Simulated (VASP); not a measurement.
A periodic (001) film of AlAs (zinc blende) under uniaxial in-plane strain, normal axis and ions relaxed with PBEsol. Gaps from PBEsol in VASP (PAW), over mesh and path in the film cell's folded zone.

```tsv
strain (%)	gap (eV)
-1	1.275
+1	1.240
```

**Question.** Take the line through the two rows and predict the gap at -2 %.

**Answer.** The slope is -0.017 eV per cent, which gives 1.257 + (-0.017)(-2) = 1.29 eV. The run gave 1.19 eV, -0.11 eV from the line, so the dependence isn't linear over this range; another valley or band may have taken over.

The compound is AlAs in the zinc blende structure.
